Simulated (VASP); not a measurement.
# MgCd2Te3 (P-3m1) in VASP: notebook, part 2 of 2

VASP 6.6.1.

### Step 4. Relaxation of cell and atoms, PBE

This run uses another cell than the first one, of 28.56 Å³/atom, 1.075 times its volume.

The input, INCAR:

```
SYSTEM = MgCd2Te3
PREC = Normal ; ENCUT = 520
EDIFF = 1E-4 ; ISMEAR = 0
SIGMA = 0.15 ; LREAL = .FALSE.
LASPH = .TRUE. ; NELM = 60
ALGO = Fast ; ISIF = 3
LWAVE = .FALSE. ; LCHARG = .FALSE.
GGA = PE ; IBRION = 2
NSW = 24 ; EDIFFG = -0.08
```

The input, KPOINTS:

```
regular mesh
0
G
  3 3 3
  0 0 0
```

The input, POSCAR:

```
MgCd2Te3
1.0
    4.1316341900     -4.4737496400      0.0000000000
    4.1316341900      4.4737496400      0.0000000000
    0.0000000000      0.0000000000      4.6352618400
Mg Cd Te
1 2 3
Direct
    0.5000000000      0.5000000000      0.5000000000
    0.7805518300      0.7805518300      0.5000000000
    0.2194481700      0.2194481700      0.5000000000
    0.5000000000      0.5000000000      0.0000000000
    0.0000000000      0.5000000000      0.0000000000
    0.5000000000      0.0000000000      0.0000000000
```

Potentials or basis: VASP PAW PBE potentials, release 64 (Mg, Cd, Te).

Run with:

```
cat potpaw_PBE.64/Mg/POTCAR potpaw_PBE.64/Cd/POTCAR potpaw_PBE.64/Te/POTCAR > POTCAR
mpirun -np 1 vasp_std > vasp.out
```

OUTCAR:

```text
SYSTEM = MgCd2Te3
   PREC = Normal
   ENCUT = 520
   EDIFF = 1E-4
   ISMEAR = 0
   LREAL = .FALSE.
   LASPH = .TRUE.
   NELM = 60
   ISIF = 3
   GGA = PE
   IBRION = 2
   NSW = 24
   EDIFFG = -0.08

 ion  position               nearest neighbor table
   1  0.500  0.500  0.500-   4 2.32   4 2.32   2 2.32   3 2.32
   2  0.781  0.781  0.500-   1 2.32   5 3.23   6 3.23   5 3.23   6 3.23   4 3.28   4 3.28   3 3.63

   3  0.219  0.219  0.500-   1 2.32   5 3.23   6 3.23   5 3.23   6 3.23   4 3.28   4 3.28   2 3.63

   4  0.500  0.500  0.000-   1 2.32   1 2.32   6 3.04   5 3.04   6 3.04   5 3.04   2 3.28   3 3.28
                             3 3.28   2 3.28
   5  0.000  0.500  0.000-   4 3.04   4 3.04   2 3.23   2 3.23   3 3.23   3 3.23
   6  0.500  0.000  0.000-   4 3.04   4 3.04   2 3.23   2 3.23   3 3.23   3 3.23

  LATTYP: Found a base centered orthorhombic cell.
 ALAT       =     8.2632683800
[... 185 lines left out ...]
  Total       22.2708045      4.1635268     20.9578869     -0.0000000      0.0000000      0.0000000
  in kB      208.2325801     38.9290796    195.9567679     -0.0000000      0.0000000      0.0000000
  external PRESSURE =     147.7061426 kB  Pullay stress =       0.0000000 kB
[... 267 lines left out ...]
--------------------------------------- Ionic step        8  -------------------------------------------

 number of electron      44.0000000 magnetization

 Free energy of the ion-electron system (eV)
  ---------------------------------------------------
  ext. energy  EPLUGINS =         0.00000000
  ---------------------------------------------------
  free energy    TOTEN  =       -11.10820376 eV

  energy without entropy =      -11.01029803  energy(sigma->0) =      -11.05925090

 E-fermi :   2.7465     XC(G=0):  -8.3165

 val. band max:        2.7425129103   @ k =  -0.3333   0.3333   0.0000
 cond. band min:       2.7490001658   @ k =   0.3333   0.0000   0.0000
 fundamental gap:      0.0064872555
 Fermi energy:         2.7465311538

 k-point     1 :       0.0000    0.0000    0.0000
  band No.  band energies     occupation
      1      -9.6476      2.00000
      2      -7.5541      2.00000
      3      -7.1454      2.00000
      4      -5.5956      2.00000
      5      -5.5730      2.00000
      6      -5.5678      2.00000
[... 254 lines left out ...]
  FREE ENERGIE OF THE ION-ELECTRON SYSTEM (eV)
  ---------------------------------------------------
  free  energy   TOTEN  =       -11.1082037636 eV

  energy  without entropy=      -11.0102980345  energy(sigma->0) =      -11.05925090

 reached required accuracy - stopping structural energy minimisation
```

OSZICAR:

```text
N       E                     dE             d eps       ncg     rms          rms(c)
DAV:   1     0.280589406918E+03    0.28059E+03   -0.19398E+04   416   0.146E+03
DAV:   2     0.101067056032E+02   -0.27048E+03   -0.26582E+03   458   0.318E+02
DAV:   3    -0.817307923269E+01   -0.18280E+02   -0.17757E+02   514   0.782E+01
[... 68 lines left out ...]
RMM:   2    -0.111252707795E+02    0.11690E+00   -0.32785E-01   417   0.454E+00    0.892E-01
RMM:   3    -0.111113095951E+02    0.13961E-01   -0.51021E-02   418   0.111E+00    0.665E-01
RMM:   4    -0.111084426171E+02    0.28670E-02   -0.75833E-03   423   0.515E-01    0.140E-01
RMM:   5    -0.111082170334E+02    0.22558E-03   -0.34782E-03   427   0.365E-01    0.102E-01
RMM:   6    -0.111082037636E+02    0.13270E-04   -0.44736E-04   321   0.161E-01
   8 F= -.11108204E+02 E0= -.11059251E+02  d E =-.909767E-02
```

CONTCAR:

```text
MgCd2Te3
   1.00000000000000
     4.9684039268127620   -4.1485376700480323    0.0000000000000000
     4.9684039268127620    4.1485376700480323    0.0000000000000000
     0.0000000000000000    0.0000000000000000    5.1804873039628587
  Mg              Cd              Te
     1     2     3
Direct
     0.5000000000000000    0.5000000000000000    0.5000000000000000
     0.8064443837513613    0.8064443837513613    0.5000000000000000
     0.1935556162486387    0.1935556162486387    0.5000000000000000
     0.5000000000000000    0.5000000000000000    0.0000000000000000
     0.0000000000000000    0.5000000000000000    0.0000000000000000
     0.5000000000000000    0.0000000000000000    0.0000000000000000

  0.00000000E+00  0.00000000E+00  0.00000000E+00
  0.00000000E+00  0.00000000E+00  0.00000000E+00
  0.00000000E+00  0.00000000E+00  0.00000000E+00
  0.00000000E+00  0.00000000E+00  0.00000000E+00
  0.00000000E+00  0.00000000E+00  0.00000000E+00
  0.00000000E+00  0.00000000E+00  0.00000000E+00
```

Wall time 84 s (1 thread of Intel Xeon 6975P-C (Granite Rapids), shared host); peak memory 0.21 GiB.

What came out:

- Free energy: -11.1082 eV
- Relaxed volume: 35.59 Å³/atom
- Relaxed cell: a = 6.473 Å, b = 6.473 Å, c = 5.180 Å, α = 90.00°, β = 90.00°, γ = 79.72°
- Space group after relaxing (to 0.05 Å): Cmmm (No. 65)
- Energy gained by relaxing: 543.3 meV/atom
- Ionic steps: 8
- Pressure after relaxing: 0.0 GPa
- Band gap on the k mesh: none (metal or under the smearing width)

Stress tensor (GPa, compression positive):
```
 0.15  0.00  0.00
 0.00  0.04  0.00
 0.00  0.00 -0.28
```

The path:
```tsv
step	energy change (eV)	largest force (eV/Å)	pressure (GPa)	volume (Å³)
1	0.0000	3.7056	14.77	171.36
2	-2.8732	0.1171	-2.30	243.99
3	-2.9742	0.4161	-0.85	226.93
4	-2.9753	0.3803	-1.00	228.20
5	-3.1172	0.2462	-0.74	222.44
6	-3.2228	0.0425	1.14	204.55
7	-3.2509	0.0790	0.50	209.84
8	-3.2600	0.0008	-0.03	213.56
```

Final structure:
```
Mg Cd Te
1.0
     4.96840   -4.14854    0.00000
     4.96840    4.14854    0.00000
     0.00000    0.00000    5.18049
Mg Cd Te
1 2 3
Direct
  0.50000 0.50000 0.50000
  0.80644 0.80644 0.50000
  0.19356 0.19356 0.50000
  0.50000 0.50000 0.00000
  0.00000 0.50000 0.00000
  0.50000 0.00000 0.00000
```

Levels at points of the mesh, in eV from the Fermi level:
```
           k point  band 19  band 20  band 21  band 22  band 23  band 24  band 25  band 26
(0.00, 0.00, 0.00)    -1.46    -0.97    -0.80     0.12     0.77     2.10     2.14     2.39
```

Caveat: the k mesh is coarse (spacing up to 0.45 Å⁻¹), so the values aren't converged; the volume moved by over 15 % at a fixed basis, so the end points are rough; the relaxation stopped at a loose force limit of 0.08 eV/Å, so its end isn't a converged minimum. Spin-orbit coupling is left out, which matters for the levels of Te.
